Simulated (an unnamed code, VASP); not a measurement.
# ZnIn: VASP beside the unnamed code

Wanted: the spread between two codes on one cell, functional and k mesh. The cell is generated by rule, not measured, and may not be a known phase. The cell is taken from a series of runs on this material, whose earlier steps may have relaxed, scaled, displaced or heated it; both programs get it as it stands.

Method: plane waves, with VASP 6.6.1 beside it; PBE, in the unnamed code.

The structure was built from a prototype and need not be the compound's stable phase.

### 1. The starting structure

Symmetry: Fm-3m, No. 225, cubic system. The conventional cell has a = 5.733 Å, b = 5.733 Å, c = 5.733 Å, α = 90.00°, β = 90.00°, γ = 90.00°. In has 6 Zn at 2.87 Å nearest. Zn has 6 In at 2.87 Å nearest. Farther neighbours are not listed.

As a file:

```
In Zn
1.0
     0.00000    2.86669    2.86669
     2.86669    0.00000    2.86669
     2.86669    2.86669    0.00000
In Zn
1 1
Direct
  0.00000 0.00000 0.00000
  0.50000 0.50000 0.50000
```

### 2. VASP: zone-centre phonons, PBE

Second derivatives magnify differences that forces hide, and they need a tight electronic threshold.

Lines of VASP's logs that name or quote its potential files are left out.

The input, INCAR:

```
SYSTEM = ZnIn
PREC = Accurate
ENCUT = 500
EDIFF = 1E-08
NELM = 120
ISMEAR = 1
SIGMA = 0.15
LREAL = .FALSE.
ALGO = Normal
GGA = PE
NBANDS = 18
LORBIT = 11
LWAVE = .FALSE.
LCHARG = .FALSE.
ISIF = 2
IBRION = 8
LASPH = .TRUE.
GGA_COMPAT = .FALSE.
KPAR = 2
```

The input, POSCAR:

```
ZnIn
1.0
    0.0000000000      2.8666907552      2.8666907552
    2.8666907552      0.0000000000      2.8666907552
    2.8666907552      2.8666907552      0.0000000000
In Zn
1 1
Direct
    0.0000000000      0.0000000000      0.0000000000
    0.5000000000      0.5000000000      0.5000000000
```

The input, KPOINTS:

```
Automatic mesh
0
Gamma
12 12 12
0 0 0
```

PAW data sets: In_d and Zn (PBE family, release 64).

Run with:

```bash
$ mpirun -np 2 vasp_std
```

Numbers of over 12 decimals in the logs are rounded to 6 here.

Output:

```text
[banner, memory and clock lines left out]
running    2 mpi-ranks, on    1 nodes
 distrk:  each k-point on    1 cores,    2 groups
 distr:  one band on    1 cores,    1 groups

 POSCAR found type information on POSCAR InZn
 POSCAR found :  2 types and       2 ions
 LDA part: xc-table for (Slater+PW92), standard interpolation
 POSCAR, INCAR and KPOINTS ok, starting setup
 FFT: planning ... GRIDC
 FFT: planning ... GRID_SOFT
 FFT: planning ... GRID
 WAVECAR not read
 entering main loop
       N       E                     dE             d eps       ncg     rms          rms(c)
DAV:   1     0.154426183117E+03    0.15443E+03   -0.12023E+04  2600   0.182E+03
DAV:   2     0.521734702643E+01   -0.14921E+03   -0.14695E+03  2604   0.340E+02
DAV:   3    -0.326685866741E+01   -0.84842E+01   -0.84538E+01  3016   0.946E+01
DAV:   4    -0.344181258535E+01   -0.17495E+00   -0.17488E+00  2970   0.136E+01
DAV:   5    -0.345073863251E+01   -0.89260E-02   -0.89256E-02  3438   0.281E+00    0.296E+00
DAV:   6    -0.335281042997E+01    0.97928E-01   -0.47673E-01  2858   0.130E+01    0.184E+00
DAV:   7    -0.334588492463E+01    0.69255E-02   -0.31866E-02  3248   0.301E+00    0.886E-01
DAV:   8    -0.334386666066E+01    0.20183E-02   -0.51508E-03  3392   0.875E-01    0.138E-01
DAV:   9    -0.334381561871E+01    0.51042E-04   -0.60321E-04  3462   0.385E-01    0.501E-02
DAV:  10    -0.334383023105E+01   -0.14612E-04   -0.60825E-05  2828   0.897E-02    0.133E-02
DAV:  11    -0.334383247497E+01   -0.22439E-05   -0.63657E-06  3754   0.344E-02    0.426E-03
DAV:  12    -0.334383271216E+01   -0.23719E-06   -0.99081E-07  3206   0.118E-02    0.291E-03
DAV:  13    -0.334383268121E+01    0.30956E-07   -0.58942E-08  2856   0.234E-03    0.438E-04
DAV:  14    -0.334383264663E+01    0.34582E-07   -0.16713E-09  1554   0.418E-04    0.313E-04
DAV:  15    -0.334383264144E+01    0.51864E-08   -0.55164E-10  1446   0.359E-04
   1 F= -.33438326E+01 E0= -.33443361E+01  d E =0.151051E-02
 Linear response reoptimize wavefunctions to high precision
DAV:   1    -0.334383263843E+01    0.30091E-08   -0.14974E-10  1498   0.150E-04
DAV:   2    -0.334383263844E+01   -0.10004E-10   -0.64058E-11  1412   0.822E-05
 Linear response DOF=           2
 Linear response progress:
  Degree of freedom:   1/  2
       N       E                     dE             d eps       ncg     rms          rms(c)
RMM:   1    -0.232206279823E+00   -0.23221E+00   -0.14772E-01  8629   0.376E+00
RMM:   2    -0.234795778532E+00   -0.25895E-02   -0.11323E-02  9642   0.757E-01    0.509E-02
RMM:   3    -0.234809514955E+00   -0.13736E-04   -0.11341E-03 10123   0.230E-01    0.197E-02
RMM:   4    -0.234708093589E+00    0.10142E-03   -0.10588E-04 10538   0.780E-02    0.185E-02
RMM:   5    -0.234688903141E+00    0.19190E-04   -0.14901E-05 10473   0.299E-02    0.673E-03
RMM:   6    -0.234684276804E+00    0.46263E-05   -0.27498E-06 10469   0.126E-02    0.231E-03
RMM:   7    -0.234685371129E+00   -0.10943E-05   -0.54323E-07 10270   0.503E-03    0.110E-03
RMM:   8    -0.234684344281E+00    0.10268E-05   -0.16182E-07 10731   0.228E-03    0.467E-04
RMM:   9    -0.234683647343E+00    0.69694E-06    0.24454E-07 10654   0.114E-03    0.128E-04
RMM:  10    -0.234684088929E+00   -0.44159E-06    0.53962E-07 10681   0.605E-04    0.124E-04
RMM:  11    -0.234684195297E+00   -0.10637E-06    0.37732E-07 11037   0.332E-04    0.898E-05
RMM:  12    -0.234684476898E+00   -0.28160E-06    0.20146E-07 10976   0.201E-04    0.657E-05
RMM:  13    -0.234684327159E+00    0.14974E-06    0.47279E-08 10689   0.127E-04    0.666E-05
RMM:  14    -0.234684361304E+00   -0.34144E-07    0.49888E-08 11103   0.855E-05    0.237E-05
RMM:  15    -0.234684368316E+00   -0.70120E-08    0.56732E-09 10559   0.655E-05    0.109E-05
 first order change of Fermi-energy  -0.19757E-04
 force on displaced ion       1 direction 1 :  -2.321   0.000   0.000
 Linear response progress:
  Degree of freedom:   2/  2
       N       E                     dE             d eps       ncg     rms          rms(c)
RMM:   1    -0.210625397479E+00   -0.21063E+00   -0.33213E-02  7733   0.167E+00
RMM:   2    -0.209640364045E+00    0.98503E-03   -0.64620E-03  8726   0.856E-01    0.403E-02
RMM:   3    -0.209571177946E+00    0.69186E-04   -0.11058E-03  9538   0.327E-01    0.202E-02
RMM:   4    -0.209461511120E+00    0.10967E-03   -0.19914E-04  9857   0.144E-01    0.556E-03
RMM:   5    -0.209433206325E+00    0.28305E-04   -0.46746E-05 10149   0.658E-02    0.344E-03
RMM:   6    -0.209437081338E+00   -0.38750E-05   -0.10101E-05 10245   0.315E-02    0.114E-03
RMM:   7    -0.209436514270E+00    0.56707E-06   -0.27048E-06 10409   0.155E-02    0.173E-03
RMM:   8    -0.209435150244E+00    0.13640E-05   -0.77216E-07 10631   0.765E-03    0.410E-03
RMM:   9    -0.209435620856E+00   -0.47061E-06   -0.22927E-07  9969   0.426E-03    0.464E-04
RMM:  10    -0.209435770708E+00   -0.14985E-06   -0.12832E-07 11038   0.217E-03    0.364E-04
RMM:  11    -0.209436011983E+00   -0.24127E-06   -0.45783E-08 10947   0.116E-03    0.419E-04
RMM:  12    -0.209435966401E+00    0.45582E-07   -0.18542E-08 11209   0.580E-04    0.276E-04
RMM:  13    -0.209436044015E+00   -0.77614E-07   -0.30967E-09 10898   0.336E-04    0.136E-05
RMM:  14    -0.209436022355E+00    0.21659E-07   -0.38014E-09 11316   0.183E-04    0.114E-05
RMM:  15    -0.209436018492E+00    0.38630E-08   -0.76741E-09 11346   0.108E-04    0.244E-06
 first order change of Fermi-energy  -0.32931E-04
 force on displaced ion       2 direction 1 :  -2.356   0.000   0.000
 Linear response finished
```

Parts of OUTCAR (step 2):

```text
ion  position               nearest neighbor table
   1  0.000  0.000  0.000-   2 2.87   2 2.87   2 2.87   2 2.87   2 2.87   2 2.87
   2  0.500  0.500  0.500-   1 2.87   1 2.87   1 2.87   1 2.87   1 2.87   1 2.87

  LATTYP: Found a face centered cubic cell.
 ALAT       =     5.7333815104

 Subroutine GETGRP returns: Found 48 space group operations
 (whereof 48 operations were pure point group operations)

The static configuration has the point symmetry O_h .

 Found     72 irreducible k-points:

   k-points           NKPTS =     72   k-points in BZ     NKDIM =     72   number of bands    NBANDS=     18

   dimension x,y,z NGX =    30 NGY =   30 NGZ =   30
   dimension x,y,z NGXF=    60 NGYF=   60 NGZF=   60

   ENCUT  =  500.0 eV  36.75 Ry    6.06 a.u.   7.39  7.39  7.39*2*pi/ulx,y,z

   NELECT =      25.0000    total number of electrons

 k-points in reciprocal lattice and weights: Automatic mesh
   0.00000000  0.00000000  0.00000000       0.001
   0.08333333  0.00000000  0.00000000       0.005
   0.16666667  0.00000000  0.00000000       0.005
   0.25000000  0.00000000  0.00000000       0.005
   0.33333333  0.00000000  0.00000000       0.005
   0.41666667  0.00000000  0.00000000       0.005
   0.50000000  0.00000000  0.00000000       0.002
   0.08333333  0.08333333  0.00000000       0.003
   0.16666667  0.08333333  0.00000000       0.014
[...]
-0.33333333  0.50000000  0.16666667       0.007
  -0.25000000  0.50000000  0.25000000       0.003

 average (electrostatic) potential at core
       1 -96.7131       2 -35.1389

  Total        0.0167178      0.0167178      0.0167178      0.0000000      0.0000000      0.0000000
  in kB        0.5684833      0.5684833      0.5684833      0.0000000      0.0000000      0.0000000
  external PRESSURE =       0.5684833 kB  Pullay stress =       0.0000000 kB

  energy-cutoff  :      500.00
  volume of cell :       47.12
      direct lattice vectors                 reciprocal lattice vectors
     0.000000000  2.866690755  2.866690755    -0.174417139  0.174417139  0.174417139
     2.866690755  0.000000000  2.866690755     0.174417139 -0.174417139  0.174417139
     2.866690755  2.866690755  0.000000000     0.174417139  0.174417139 -0.174417139

 POSITION                                       TOTAL-FORCE (eV/Angst)
 -----------------------------------------------------------------------------------
      0.00000      0.00000      0.00000         0.000000      0.000000      0.000000
      2.86669      2.86669      2.86669        -0.000000      0.000000     -0.000000
 -----------------------------------------------------------------------------------
    total drift:                                0.000000      0.000000      0.000000

 Eigenvectors and eigenvalues of the dynamical matrix
 ----------------------------------------------------

   1 f  =    3.707706 THz    23.296202 2PiTHz  123.675750 cm-1    15.333832 meV
             X         Y         Z           dx          dy          dz
      0.000000  0.000000  0.000000     0.599422   -0.000000   -0.000000
      2.866691  2.866691  2.866691    -0.800433    0.000000    0.000000

   2 f  =    3.707706 THz    23.296202 2PiTHz  123.675750 cm-1    15.333832 meV
             X         Y         Z           dx          dy          dz
      0.000000  0.000000  0.000000    -0.000000   -0.599422   -0.000000
      2.866691  2.866691  2.866691     0.000000    0.800433    0.000000

   3 f  =    3.707706 THz    23.296202 2PiTHz  123.675750 cm-1    15.333832 meV
             X         Y         Z           dx          dy          dz
      0.000000  0.000000  0.000000     0.000000    0.000000   -0.599422
      2.866691  2.866691  2.866691     0.000000   -0.000000    0.800433

   4 f/i=    0.013691 THz     0.086023 2PiTHz    0.456682 cm-1     0.056621 meV
             X         Y         Z           dx          dy          dz
      0.000000  0.000000  0.000000     0.199130    0.457187   -0.626115
      2.866691  2.866691  2.866691     0.149123    0.342375   -0.468880

   5 f/i=    0.013691 THz     0.086023 2PiTHz    0.456682 cm-1     0.056621 meV
             X         Y         Z           dx          dy          dz
      0.000000  0.000000  0.000000     0.747659    0.057728    0.279939
      2.866691  2.866691  2.866691     0.559902    0.043231    0.209639

   6 f/i=    0.013691 THz     0.086023 2PiTHz    0.456682 cm-1     0.056621 meV
             X         Y         Z           dx          dy          dz
      0.000000  0.000000  0.000000     0.205050   -0.654477   -0.412683
      2.866691  2.866691  2.866691     0.153557   -0.490120   -0.309047

 ELASTIC MODULI CONTR FROM IONIC RELAXATION (kBar)
 Direction    XX          YY          ZZ          XY          YZ          ZX
 --------------------------------------------------------------------------------
 XX           0.0000      0.0000      0.0000      0.0000      0.0000      0.0000
 YY           0.0000      0.0000      0.0000      0.0000      0.0000      0.0000
 ZZ           0.0000      0.0000      0.0000      0.0000      0.0000      0.0000
 XY           0.0000      0.0000      0.0000      0.0000      0.0000      0.0000
 YZ           0.0000      0.0000      0.0000      0.0000      0.0000      0.0000
 ZX           0.0000      0.0000      0.0000      0.0000      0.0000      0.0000
 --------------------------------------------------------------------------------
```

This run has no spin polarisation. Its electron count is odd, so without a moment it is a metal by construction.

(Continued in part 2 of 2.)

[Lines on the potential files, build, host, timing and source positions are cut from VASP's logs without a mark.]

[Logs are printed without paths, hosts, clocks, repeated set-up lines and the standing remarks that a program may print on its own settings, such as how far it seeks lower states.]

[Hosts, paths, dates, database ids (printed as entryN), source tags and the programs' standing remarks are cut or masked in the printed files.]

[VASP runs that did not converge can be left out without a line of their own.]
